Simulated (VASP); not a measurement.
Input of a VASP 6.6.1 run:

INCAR

```
PREC     = Accurate       # precision mode
ENCUT    = 520            # plane-wave cutoff, eV
EDIFF    = 1E-6           # SCF threshold, eV
ISMEAR   = 0              # smearing method
SIGMA    = 0.01           # smearing width, eV
LREAL    = Auto         
LASPH    = T              # aspherical terms in the spheres
NELM     = 100            # most SCF steps
ALGO     = Fast           # electronic algorithm
ISIF     = 2              # what is computed and relaxed
LWAVE    = F              # write WAVECAR
LCHARG   = T              # write CHGCAR
GGA      = PS             # functional
LELF     = T              # ELF
LVHAR    = T            
NBANDS   = 86             # bands
```

The input KPOINTS:

```
regular mesh
0
Gamma
  4 4 4
```

Contents of POSCAR:

```
Ga2SbP
1.0
    0.0000000000      5.7878527274      5.7878527274
    5.7772558577      0.0080603259      5.7797924015
    5.7772558577      5.7797924015      0.0080603259
Ga Sb P
8 4 4
Direct
   -0.0249898050      0.0082348507      0.0082348507
   -0.0149003616     -0.0130282935      0.5129505727
   -0.0149003616      0.5129505727     -0.0130282935
    0.0085201035      0.5082348507      0.5082348507
    0.5173761382     -0.0070633915     -0.0070633915
    0.5149780823      0.0129505727      0.4869717065
    0.5149780823      0.4869717065      0.0129505727
    0.4967506448      0.4929366085      0.4929366085
    0.1243081590      0.1246634876      0.1246634876
    0.1258420986      0.1241579014      0.6241579014
    0.1258420986      0.6241579014      0.1241579014
    0.6263648659      0.6246634876      0.6246634876
    0.1257338598      0.6257671689      0.6257671689
    0.6227318024      0.1257671689      0.1257671689
    0.6256822963      0.1243177037      0.6243177037
    0.6256822963      0.6243177037      0.1243177037
```

Potentials or basis: VASP PAW PBE potentials, release 64 (Ga_d, Sb, P).

Run with:

```console
$ cat potpaw_PBE.64/Ga_d/POTCAR potpaw_PBE.64/Sb/POTCAR potpaw_PBE.64/P/POTCAR > POTCAR
$ mpirun -np 1 vasp_std > vasp.out
```

**Question.** Estimate the pressure.

**Answer.** 0.1 GPa.

**Question.** Estimate the largest force.

**Answer.** 0.023 eV/Å.

Forces on the atoms (eV/Å):
```
Ga   0.010 -0.014 -0.014
Ga  -0.002 -0.002 -0.014
Ga  -0.002 -0.014 -0.002
Ga   0.010  0.014  0.014
Ga  -0.011  0.004  0.004
Ga  -0.002  0.002  0.014
Ga  -0.002  0.014  0.002
Ga  -0.011 -0.004 -0.004
Sb   0.002  0.004  0.004
Sb   0.000  0.000  0.000
Sb   0.000  0.000  0.000
Sb   0.002 -0.004 -0.004
P    0.003 -0.002 -0.002
P    0.003  0.002  0.002
P    0.001  0.000  0.000
P    0.001  0.000  0.000
```

Caveat: the PAW data sets were made with another functional, which shifts forces and pressure a little.

Timing: the PBEsol single point behind this (16 atoms in its input) took 24 min on one MPI rank of Intel Xeon Platinum 8259CL (Skylake/Cascade Lake). The host was shared with other jobs.
